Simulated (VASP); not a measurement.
Data:

```
SnTe
1.0
    0.00000     2.85620     2.85620
    2.85620     0.00000     2.85620
    2.85620     2.85620     0.00000
Sn Te
1 1
Direct
  0.00000   0.00000   0.00000
  0.50000   0.50000   0.50000
```

Method: PBE GGA, VASP's PBE PAW potentials (set 64) (plane waves; VASP). Settings: 500 eV cut-off, 11×11×11 Γ-centred mesh, first-order Methfessel-Paxton smearing of 0.10 eV, potentials Sn_d Te.

Energy and stress use the plane-wave basis of the starting cell.

### Question
The ions, cell shape and volume at an external pressure of 45.0 GPa are relaxed. What does this cell relax into?

### Answer

```
SnTe
1.0
    0.00000     2.77584     2.77584
    2.77584     0.00000     2.77584
    2.77584     2.77584     0.00000
Sn Te
1 1
Cartesian
  0.00000   0.00000   0.00000
  2.77584   2.77584   2.77584
```
Space group Fm-3m (225), at a tolerance of 0.03 Å.

### Question
How do energy and volume change from the first to the last step?

### Answer
The energy (σ→0) changes by +439.7 meV/atom and the volume by -8.2 %, in 5 ionic steps.

The compound is SnTe in the rock salt structure, which distorts at low temperature. This run relaxes it under an external pressure of 45 GPa, where rock salt is a hypothetical phase: under compression, SnTe changes to other structures well below this pressure. Symmetry was kept, so distortions that lower it aren't found.
